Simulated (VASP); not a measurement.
VASP runs on ZnCu₂SnS₄ (space group I-42m) share one base input (LDA (Ceperley-Alder, Perdew-Zunger), plane waves, VASP's LDA PAW potentials (set 64)) and change the settings named in each case.

**INCAR**
```
# general
SYSTEM  = ZnCu2SnS4
PREC    = Accurate
ENCUT   = 300
LREAL   = F
LASPH   = T

# electronic loop
EDIFF   = 1E-6
NELM    = 100   # most electronic steps
ALGO    = Normal   # blocked Davidson
LMAXMIX = 4

# smearing
ISMEAR  = 0
SIGMA   = 0.1

# ions
ISIF    = 2   # forces and stress, cell fixed

# output
LWAVE   = F
LCHARG  = F
```

File POSCAR:
```
ZnCu2SnS4
10.791180
 -0.2500644044   0.2500644044   0.5000000000
  0.2500644044  -0.2500644044   0.5000000000
  0.2500644044   0.2500644044  -0.5000000000
Zn Cu Sn S
1 2 1 4
Cart
  0.0000000000   0.0000000000   0.0000000000
  0.2500644044   0.0000000000   0.2500000000
 -0.0000000000   0.2500644044   0.2500000000
  0.0000000000   0.0000000000   0.5000000000
 -0.1290132275   0.1290132275   0.6332600000
  0.1290132275   0.1290132275   0.3667400000
  0.1290132275  -0.1290132275   0.6332600000
  0.1210511769   0.1210511769  -0.1332600000
```

KPOINTS:
```
Automatic
0
gamma
 5 5 5
0 0 0
```

POTCAR, in this order: Zn Cu Sn_d S (LDA.64 set). Program: vasp_std.

```csv
change,E(σ→0) (eV/atom),pressure (GPa),largest force (eV/Å),−TS (eV)
base run,-4.7927,-3.79,0.200,-0.0014
"GGA = PS, POTCAR Zn Cu Sn_d S (PBE.64 set)",-4.4712,-1.34,0.163,-0.0013
"GGA_COMPAT = .FALSE., LNONCOLLINEAR = .TRUE., LSORBIT = .TRUE., MAGMOM = 0.0 0.0 0.0 0.0 0.0 0.0 0.0 0.0 0.0 0.0 0.0 0.0 0.0 0.0 0.0 0.0 0.0 0.0 0.0 0.0 0.0 0.0 0.0 0.0, program vasp_ncl",-4.8012,…,0.200,-0.0014
KPOINTS 2×2×2 Γ-centred mesh,-4.7689,-3.53,0.173,-0.0187
```

**Question.** Fill in the missing entries.

**Answer.** 
- GGA_COMPAT = .FALSE., LNONCOLLINEAR = .TRUE., LSORBIT = .TRUE., MAGMOM = 0.0 0.0 0.0 0.0 0.0 0.0 0.0 0.0 0.0 0.0 0.0 0.0 0.0 0.0 0.0 0.0 0.0 0.0 0.0 0.0 0.0 0.0 0.0 0.0, program vasp_ncl, pressure (GPa): -3.89

Energies of different potentials or functionals have different zeros.  Unless said otherwise, spin-orbit coupling is left out, though it shifts the bands of the heavy elements here. At 300 eV the pressure can carry a Pulay error.

Left out are runs that ran out of time, are held back, or changed the cell or the kind of run, fixed moments of cells without a moment, rows past the twelfth, gaps on odd meshes, pressures of charged cells and columns that move by less than the noise.

The structure comes from a computed database's ZnCu2SnS4 entry (I-42m); how it stands against other phases isn't given here. The cell was not relaxed at this level, forces remain on its atoms.
